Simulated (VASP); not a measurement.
Level of theory: PBEsol GGA, VASP's PBE PAW potentials (set 64) (plane waves; VASP 6.6.1).

VASP ran on this input.

### POSCAR
```
HgSe
1
    0.0000000000     2.9357024322     2.9357024322
    2.9357024322     0.0000000000     2.9357024322
    2.9357024322     2.9357024322     0.0000000000
Hg Se
1 1
Direct
  0.0000000000   0.0000000000   0.0000000000
  0.2500000000   0.2500000000   0.2500000000
```

### KPOINTS
```
Automatic mesh
0
Gamma
11 11 11
0 0 0
```

**INCAR**
```
SYSTEM = HgSe
PREC = Accurate
ENCUT = 500
EDIFF = 1E-6
NELM = 100
ALGO = Normal
LREAL = .FALSE.
LASPH = .TRUE.
ISMEAR = 1
SIGMA = 0.1
GGA = PS
LMAXMIX = 6
LWAVE = .FALSE.
LCHARG = .FALSE.
IBRION = 2
ISIF = 3
NSW = 40
EDIFFG = -0.02
PSTRESS = 200
```

POTCAR, in this order: Hg Se (PBE.64 set). Program: vasp_std.

Energy and stress use the plane-wave basis of the starting cell. Unless said otherwise, spin-orbit coupling is left out, though it shifts the bands of the heavy elements here.

**Question.** Predict the energy per atom (σ→0), volume per atom, band gap (on the k-mesh).

**Answer.** 
```
Property                                                    Result
------------------------  ----------------------------------------
energy per atom (σ→0)                               -2.118 eV/atom
band gap (on the k-mesh)  none (metal, semimetal or under 0.01 eV)
volume per atom                                      23.25 Å³/atom
```

File OSZICAR:
```
...
       N       E                     dE             d eps       ncg     rms          rms(c)
DAV:   1    -0.423743251467E+01    0.16820E-01   -0.32638E-02  1536   0.250E+00    0.284E-01
DAV:   2    -0.423594949673E+01    0.14830E-02   -0.34248E-03  1561   0.103E+00    0.130E-01
DAV:   3    -0.423579772221E+01    0.15177E-03   -0.43528E-04  1581   0.246E-01    0.120E-01
DAV:   4    -0.423578362221E+01    0.14100E-04   -0.55067E-05  1571   0.844E-02    0.904E-03
DAV:   5    -0.423578150016E+01    0.21221E-05   -0.15596E-05  1586   0.700E-02    0.999E-03
DAV:   6    -0.423578172320E+01   -0.22304E-06   -0.21014E-06   786   0.189E-02
   4 F= 0.15678562E+01 E0= 0.15678004E+01  d E =-.140081E+00
```

The compound is HgSe in the zinc blende structure. This run relaxes it under an external pressure of 20 GPa, where zinc blende is hypothetical: real HgSe turns into denser phases at lower pressure. The F and E0 on the log's last line include the pressure–volume term; the energy per atom in the table doesn't. Symmetry was kept, so distortions that lower it aren't found.
